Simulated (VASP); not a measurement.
Method: optB88-vdW, VASP's PBE PAW potentials (set 64) (plane waves; VASP).

Input for VASP

**KPOINTS**
```
K-points
0
Gamma
  10 10 10
```

**POSCAR**
```
Sn
1.0
  0.0000000000   3.3160744638   3.3160744638
  3.3160744638   0.0000000000   3.3160744638
  3.3160744638   3.3160744638   0.0000000000
Sn
2
Cartesian
  0.0000000000   0.0000000000   0.0000000000
  1.6580372319   1.6580372319   1.6580372319
```

INCAR:
```
SYSTEM = Sn
PREC = Accurate; ENCUT = 520; LREAL = .FALSE.
LASPH = .TRUE.
EDIFF = 1E-7; NELM = 100; ALGO = Normal
LMAXMIX = 4
ISMEAR = 1; SIGMA = 0.1
GGA = BO; LUSE_VDW = .TRUE.; AGGAC = 0.0
PARAM1 = 0.1833333333; PARAM2 = 0.22
ISIF = 2
LWAVE = .FALSE.; LCHARG = .FALSE.
```

POTCAR, in this order: Sn_d (PBE.64 set). Program: vasp_std.

What VASP printed:

OSZICAR:
```
       N       E                     dE             d eps       ncg     rms          rms(c)
DAV:   1     0.210749208807E+03    0.21075E+03   -0.15110E+04  1692   0.218E+03
DAV:   2     0.179003013885E+02   -0.19285E+03   -0.19049E+03  1708   0.429E+02
DAV:   3    -0.591415693787E+00   -0.18492E+02   -0.18303E+02  1926   0.143E+02
DAV:   4    -0.117693211771E+01   -0.58552E+00   -0.58481E+00  1888   0.278E+01
DAV:   5    -0.120002832616E+01   -0.23096E-01   -0.23096E-01  2302   0.513E+00    0.268E+00
DAV:   6    -0.115449567563E+01    0.45533E-01   -0.30218E-02  1818   0.196E+00    0.157E+00
DAV:   7    -0.112964397867E+01    0.24852E-01   -0.60064E-02  1832   0.219E+00    0.158E-01
DAV:   8    -0.113068382295E+01   -0.10398E-02   -0.35323E-03  1888   0.707E-01    0.541E-02
DAV:   9    -0.113086053045E+01   -0.17671E-03   -0.24085E-04  2092   0.123E-01    0.165E-02
DAV:  10    -0.113085793324E+01    0.25972E-05   -0.21884E-05  2122   0.531E-02    0.408E-03
DAV:  11    -0.113085919595E+01   -0.12627E-05   -0.24611E-06  1704   0.108E-02    0.184E-03
DAV:  12    -0.113085956196E+01   -0.36601E-06   -0.20198E-07  1512   0.490E-03    0.603E-04
DAV:  13    -0.113085954735E+01    0.14611E-07   -0.16908E-08   872   0.153E-03
   1 F= -.11308595E+01 E0= -.11306865E+01  d E =-.519003E-03
```

### OUTCAR
```
------------------------ aborting loop because EDIFF is reached ----------------------------------------
  FORCE on cell =-STRESS in cart. coord.  units (eV):
  Direction    XX          YY          ZZ          XY          YZ          ZX
  --------------------------------------------------------------------------------------
  Total        0.0083063      0.0083063      0.0083063      0.0000000      0.0000000     -0.0000000
  in kB        0.1824797      0.1824797      0.1824797      0.0000000      0.0000000     -0.0000000
  external PRESSURE =       0.1824797 kB  Pullay stress =       0.0000000 kB
  volume of cell :       72.93
      direct lattice vectors                 reciprocal lattice vectors
     0.000000000  3.316074464  3.316074464    -0.150780691  0.150780691  0.150780691
     3.316074464  0.000000000  3.316074464     0.150780691 -0.150780691  0.150780691
     3.316074464  3.316074464  0.000000000     0.150780691  0.150780691 -0.150780691
 POSITION                                       TOTAL-FORCE (eV/Angst)
 -----------------------------------------------------------------------------------
      0.00000      0.00000      0.00000        -0.000000     -0.000000     -0.000000
      1.65804      1.65804      1.65804         0.000000      0.000000      0.000000
 -----------------------------------------------------------------------------------
    total drift:                                0.000000      0.000000      0.000000
  FREE ENERGIE OF THE ION-ELECTRON SYSTEM (eV)
  ---------------------------------------------------
  free  energy   TOTEN  =        -1.1308595473 eV

  energy  without entropy=       -1.1303405442  energy(sigma->0) =       -1.13068655
```
(Selected blocks of OUTCAR.)

The compound is Sn in the diamond structure, grey tin, stable below 13 °C. It was relaxed first, which changed the volume by +7 %.
